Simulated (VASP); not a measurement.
# LuSe in VASP: relaxation of shape and atoms at fixed volume with PBE

Aim: the relaxation of shape and atoms at fixed volume of LuSe with PBE.

All numbers are computed with VASP 6.6.1; they aren't measurements. Logs are shortened: lines on timing, memory, paths and dates and some standing lists are left out, and cuts for length are marked.

## Step 1: The cell of the first run

The typed cell holds 4 atoms: a = 4.967 Å, b = 4.967 Å, c = 3.511 Å, α = 90.00°, β = 90.00°, γ = 90.00°.

## Step 2: Relaxation of shape and atoms at fixed volume, PBE (21.66 Å³/atom)

File INCAR:

```
SYSTEM = LuSe
PREC = Accurate
ENCUT = 600
EDIFF = 1E-7
ISMEAR = 0
SIGMA = 0.05
LREAL = .False.
LASPH = .True.
NELM = 120
ALGO = Normal
ISIF = 4
LWAVE = .False.
LCHARG = .False.
GGA = PE
IBRION = 2
NSW = 60
EDIFFG = -0.01
GGA_COMPAT = .False.
NELMIN = 4
```

File KPOINTS:

```
Automatic mesh
0
Gamma
  8 8 10
  0 0 0
```

File POSCAR:

```
LuSe
1.0
    4.9670478950      0.0000000000      0.0000000000
    0.0000000000      4.9670478950      0.0000000000
    0.0000000000      0.0000000000      3.5111798179
Lu Se
2 2
Direct
    0.5000000000      0.0000000000      0.4999846277
    0.0000000000      0.5000000000      0.5000153723
    0.0000000000      0.0000000000      0.0000000000
    0.5000000000      0.5000000000      0.0000000000
```

Potentials or basis: VASP PAW PBE potentials, release 64 (Lu, Se).

Launch:

```
$ cat potpaw_PBE.64/Lu/POTCAR potpaw_PBE.64/Se/POTCAR > POTCAR
$ mpirun -np 1 vasp_std > vasp.out
```

OUTCAR:

```text
SYSTEM = LuSe
   PREC = Accurate
   ENCUT = 600
   EDIFF = 1E-7
   ISMEAR = 0
   LREAL = .False.
   LASPH = .True.
   NELM = 120
   ISIF = 4
   GGA = PE
   IBRION = 2
   NSW = 60
   EDIFFG = -0.01
   NELMIN = 4

 ion  position               nearest neighbor table
   1  0.500  0.000  0.500-   3 3.04   4 3.04   4 3.04   3 3.04   4 3.04   3 3.04   3 3.04   4 3.04
                             2 3.51   2 3.51   2 3.51   2 3.51
   2  0.000  0.500  0.500-   3 3.04   4 3.04   3 3.04   4 3.04   3 3.04   3 3.04   4 3.04   4 3.04
                             1 3.51   1 3.51   1 3.51   1 3.51
   3  0.000  0.000  0.000-   1 3.04   2 3.04   2 3.04   1 3.04   2 3.04   2 3.04   1 3.04   1 3.04

   4  0.500  0.500  0.000-   1 3.04   2 3.04   1 3.04   2 3.04   2 3.04   1 3.04   2 3.04   1 3.04

  LATTYP: Found a simple tetragonal cell.
 ALAT       =     4.9670478950
 C/A-ratio  =     0.7068946972

  Lattice vectors:

 A1 = (   4.9670478950,   0.0000000000,   0.0000000000)
 A2 = (   0.0000000000,   4.9670478950,   0.0000000000)
 A3 = (   0.0000000000,   0.0000000000,   3.5111798179)

Analysis of symmetry for initial positions (statically):
=====================================================================
 Subroutine PRICEL returns:
 Original cell was already a primitive cell.

 Routine SETGRP: Setting up the symmetry group for a
 simple tetragonal supercell.

 Subroutine GETGRP returns: Found 16 space group operations
 (whereof  8 operations were pure point group operations)
 out of a pool of 16 trial point group operations.

The static configuration has the point symmetry D_2d.
 The point group associated with its full space group is D_4h.

Analysis of symmetry for dynamics (positions and initial velocities):
=====================================================================
 Subroutine PRICEL returns:
 Original cell was already a primitive cell.

 Routine SETGRP: Setting up the symmetry group for a
 simple tetragonal supercell.

 Subroutine GETGRP returns: Found 16 space group operations
 (whereof  8 operations were pure point group operations)
 out of a pool of 16 trial point group operations.

The dynamic configuration has the point symmetry D_2d.
 The point group associated with its full space group is D_4h.

 Subroutine INISYM returns: Found 16 space group operations
 (whereof  8 operations are pure point group operations),
 and found     1 'primitive' translations

----------------------------------------------------------------------------------------

                                     Primitive cell

  volume of cell :      86.6263

  direct lattice vectors                    reciprocal lattice vectors
     4.967047895  0.000000000  0.000000000     0.201326829  0.000000000  0.000000000
     0.000000000  4.967047895  0.000000000     0.000000000  0.201326829  0.000000000
     0.000000000  0.000000000  3.511179818     0.000000000  0.000000000  0.284804553

  length of vectors
     4.967047895  4.967047895  3.511179818     0.201326829  0.201326829  0.284804553

  position of ions in fractional coordinates (direct lattice)
     0.500000000  0.000000000  0.499984628
     0.000000000  0.500000000  0.500015372
     0.000000000  0.000000000  0.000000000
     0.500000000  0.500000000  0.000000000

  ion indices of the primitive-cell ions
   primitive index   ion index
                 1           1
                 2           2
                 3           3
                 4           4

----------------------------------------------------------------------------------------

 KPOINTS: Automatic mesh

Automatic generation of k-mesh.
 Grid dimensions read from file:
 generate k-points for:    8    8   10

 Generating k-lattice:

  Cartesian coordinates                     Fractional coordinates (reciprocal lattice)
     0.025165854  0.000000000  0.000000000     0.125000000  0.000000000  0.000000000
     0.000000000  0.025165854  0.000000000     0.000000000  0.125000000  0.000000000
     0.000000000  0.000000000  0.028480455     0.000000000  0.000000000  0.100000000

  Length of vectors
     0.025165854  0.025165854  0.028480455

  Shift w.r.t. Gamma in fractional coordinates (k-lattice)
     0.000000000  0.000000000  0.000000000

 Subroutine IBZKPT returns following result:
 ===========================================

 Found     90 irreducible k-points:

 Following reciprocal coordinates:
            Coordinates               Weight
  0.000000  0.000000  0.000000      1.000000
  0.125000  0.000000  0.000000      4.000000
  0.250000  0.000000  0.000000      4.000000
  0.375000  0.000000  0.000000      4.000000
  0.500000  0.000000  0.000000      2.000000
  0.125000  0.125000  0.000000      4.000000
[... 16 lines left out ...]
  0.375000  0.125000  0.100000     16.000000
  0.500000  0.125000  0.100000      8.000000
 [... further k-points ...]
   k-points           NKPTS =     90   k-points in BZ     NKDIM =     90   number of bands    NBANDS=     37
   number of dos      NEDOS =    301   number of ions     NIONS =      4
   total plane-waves  NPLWV =  44800
   dimension x,y,z NGX =    40 NGY =   40 NGZ =   28
   dimension x,y,z NGXF=    80 NGYF=   80 NGZF=   56
   ions per type =               2   2
   NGX,Y,Z   is equivalent  to a cutoff of  13.39, 13.39, 13.26 a.u.
   NGXF,Y,Z  is equivalent  to a cutoff of  26.78, 26.78, 26.51 a.u.
 SYSTEM =  LuSe
   PREC   = accura    normal or accurate (medium, high low for compatibility)
   ISTART =      0    job   : 0-new  1-cont  2-samecut
   ICHARG =      2    charge: 1-file 2-atom 10-const
   ISPIN  =      1    spin polarized calculation?
   LNONCOLLINEAR =      F non collinear calculations
   LSORBIT =      F    spin-orbit coupling
   LASPH  =      T    aspherical Exc in radial PAW
   ENCUT  =  600.0 eV  44.10 Ry    6.64 a.u.   9.92  9.92  7.01*2*pi/ulx,y,z
   NELM   =    120;   NELMIN=  4; NELMDL= -5     # of ELM steps
   EDIFF  = 0.1E-06   stopping-criterion for ELM
   LREAL  =      F    real-space projection
   EDIFFG = -.1E-01   stopping-criterion for IOM
   NSW    =     60    number of steps for IOM
   IBRION =      2    ionic relax: 0-MD 1-quasi-New 2-CG
   NFREE  =      1    steps in history (QN), initial steepest desc. (CG)
   ISIF   =      4    stress and relaxation
   ISYM   =      2    0-nonsym 1-usesym 2-fastsym
   POTIM  = 0.5000    time-step for ionic-motion
   TEBEG  =    0.0;   TEEND  =   0.0 temperature during run
   PSTRESS=    0.0 pullay stress
   NELECT =      62.0000    total number of electrons
   NUPDOWN=      -1.0000    fix difference up-down
   EMIN   =  10.00;   EMAX   =-10.00  energy-range for DOS
   EFERMI =   0.00;   METHOD = LEGACY
   ISMEAR =     0;   SIGMA  =   0.05  broadening in eV -4-tet -1-fermi 0-gaus
   EFERMI_NEDOS =   21; number of points for ismear=-14 and -15
   IALGO  =     38    algorithm
   IMIX   =      4    mixing-type and parameters
     AMIX     =   0.40;   BMIX     =  1.00
     AMIX_MAG =   1.60;   BMIX_MAG =  1.00
  volume/ion in A,a.u.               =      21.66       146.15
  Fermi-wavevector in a.u.,A,eV,Ry     =   1.464386  2.767288 29.176679  2.144425
  Thomas-Fermi vector in A             =   2.580368
   LORBIT       =      0    0 simple, 1 ext, 2 COOP (PROOUT), +10 PAW based schemes
   GGA     = PE    functional components
   LHFCALC =     F    Hartree Fock is set to
   AEXX    =    0.0000 exact exchange contribution
   IVDW    =     0    specifies the selected vdW correction
   LEPSILON=     F    determine dielectric tensor
   LRPA    =     F    only Hartree local field effects (RPA)
 conjugate gradient relaxation of ions
 non-spin polarized calculation
 Gauss-broadening in eV      SIGMA  =   0.05
  energy-cutoff  :      600.00
  volume of cell :       86.63
 maximum number of plane-waves:      2920
 NGX is ok and might be reduce to    40
   NGX = 19   NGY = 19   NGZ = 15

 number of electron      61.9999981 magnetization

 Free energy of the ion-electron system (eV)
  ---------------------------------------------------
  ext. energy  EPLUGINS =         0.00000000
  ---------------------------------------------------
  free energy    TOTEN  =       -21.17499202 eV

  energy without entropy =      -21.16728253  energy(sigma->0) =      -21.17113728

 E-fermi :   5.3795     XC(G=0): -11.2081

 val. band max:        5.3733034694   @ k =   0.3750   0.1250   0.1000
 cond. band min:       5.3862673735   @ k =   0.3750   0.1250   0.5000
 fundamental gap:      0.0129639041
 Fermi energy:         5.3795276846

 k-point     1 :       0.0000    0.0000    0.0000
  band No.  band energies     occupation
      1     -51.5788      2.00000
      2     -51.5627      2.00000
      3     -22.3809      2.00000
      4     -22.3809      2.00000
      5     -22.1700      2.00000
      6     -22.1700      2.00000
[... 29 lines left out ...]
     36       7.1294      0.00000
     37       7.1294      0.00000

 k-point     2 :       0.1250    0.0000    0.0000
  band No.  band energies     occupation
      1     -51.5782      2.00000
      2     -51.5633      2.00000
      3     -22.3749      2.00000
      4     -22.3730      2.00000
      5     -22.1802      2.00000
      6     -22.1782      2.00000
[... 29 lines left out ...]
     36       7.1912      0.00000
     37       7.4947      0.00000

 k-point     3 :       0.2500    0.0000    0.0000
  band No.  band energies     occupation
      1     -51.5765      2.00000
      2     -51.5651      2.00000
      3     -22.3569      2.00000
      4     -22.3504      2.00000
      5     -22.2081      2.00000
      6     -22.2013      2.00000
[... 29 lines left out ...]
     36       7.3723      0.00000
     37       8.3658      0.00000
[... 761 lines left out ...]
 k-point    23 :       0.3750    0.1250    0.1000
  band No.  band energies     occupation
      1     -51.5728      2.00000
      2     -51.5672      2.00000
      3     -22.3657      2.00000
      4     -22.2926      2.00000
      5     -22.2672      2.00000
      6     -22.1924      2.00000
[... 29 lines left out ...]
     36       7.9377      0.00000
     37       9.0758      0.00000

 k-point    24 :       0.5000    0.1250    0.1000
  band No.  band energies     occupation
      1     -51.5700      2.00000
      2     -51.5700      2.00000
      3     -22.3342      2.00000
      4     -22.3342      2.00000
      5     -22.2266      2.00000
      6     -22.2266      2.00000
[... 29 lines left out ...]
     36       7.7404      0.00000
     37       9.0117      0.00000

 [... further k-points ...]

------------------------ aborting loop because EDIFF is reached ----------------------------------------

  FORCE on cell =-STRESS in cart. coord.  units (eV):
  Direction    XX          YY          ZZ          XY          YZ          ZX
  --------------------------------------------------------------------------------------
  -------------------------------------------------------------------------------------
  Total       -0.6919647     -0.6919647     -0.6824372      0.0000000     -0.0000000      0.0000000
  in kB      -12.7980785    -12.7980785    -12.6218639      0.0000000     -0.0000000      0.0000000
  external PRESSURE =     -12.7393403 kB  Pullay stress =       0.0000000 kB

 VOLUME and BASIS-vectors are now :
 -----------------------------------------------------------------------------
  energy-cutoff  :      600.00
  volume of cell :       86.63
      direct lattice vectors                 reciprocal lattice vectors
     4.967047895  0.000000000  0.000000000     0.201326829  0.000000000  0.000000000
     0.000000000  4.967047895  0.000000000     0.000000000  0.201326829  0.000000000
     0.000000000  0.000000000  3.511179818     0.000000000  0.000000000  0.284804553

 POSITION                                       TOTAL-FORCE (eV/Angst)
 -----------------------------------------------------------------------------------
      2.48352      0.00000      1.75554         0.000000     -0.000000      0.000171
      0.00000      2.48352      1.75564         0.000000      0.000000     -0.000171
      0.00000      0.00000      0.00000         0.000000     -0.000000      0.000000
      2.48352      2.48352      0.00000        -0.000000      0.000000      0.000000
 -----------------------------------------------------------------------------------
    total drift:                               -0.000000     -0.000000      0.000000

  FREE ENERGIE OF THE ION-ELECTRON SYSTEM (eV)
  ---------------------------------------------------
  free  energy   TOTEN  =       -21.1749920242 eV

  energy  without entropy=      -21.1672825344  energy(sigma->0) =      -21.17113728

 reached required accuracy - stopping structural energy minimisation
```

It took 7.7 min on 1 thread of Intel Xeon 8259CL, shared host; peak memory 0.44 GiB.

What came out:

```
Free energy             : -21.1750 eV
Pressure after relaxing : -1.3 GPa
Band gap on the k mesh  : zero (bands 31 and 32 overlap by 2.62 eV)
```

Final structure:
```
Lu Se
1.0
     4.96705    0.00000    0.00000
     0.00000    4.96705    0.00000
     0.00000    0.00000    3.51118
Lu Se
2 2
Cartesian
  2.4835 0.0000 1.7555
  0.0000 2.4835 1.7556
  0.0000 0.0000 0.0000
  2.4835 2.4835 0.0000
```

Levels at points of the mesh, in eV from the Fermi level:
```
           k point  band 27  band 28  band 29  band 30  band 31  band 32  band 33  band 34  band 35  band 36
(0.00, 0.00, 0.00)    -2.18    -2.18    -2.18    -1.84    -1.24    -1.23    -1.23     0.11     1.65     1.75
(0.50, 0.00, 0.00)    -4.35    -4.35    -2.31    -2.31     0.07     0.07     1.76     1.76     2.38     2.39
(0.50, 0.50, 0.00)    -2.78    -2.78    -2.78    -2.78    -0.11    -0.11     3.88     3.88     4.33     4.35
(0.00, 0.00, 0.50)    -5.63    -5.63    -2.78    -2.78    -0.11     2.72     2.72     2.73     3.88     4.33
(0.50, 0.00, 0.50)    -4.60    -4.60    -3.57    -3.57     0.61     0.61     0.86     0.86     1.98     1.98
(0.50, 0.50, 0.50)    -5.09    -5.09    -1.84    -1.84    -1.23    -1.23     1.65     1.65     1.74     1.75
```

Caveat: spin-orbit coupling is left out, which moves the levels of the heavy elements.
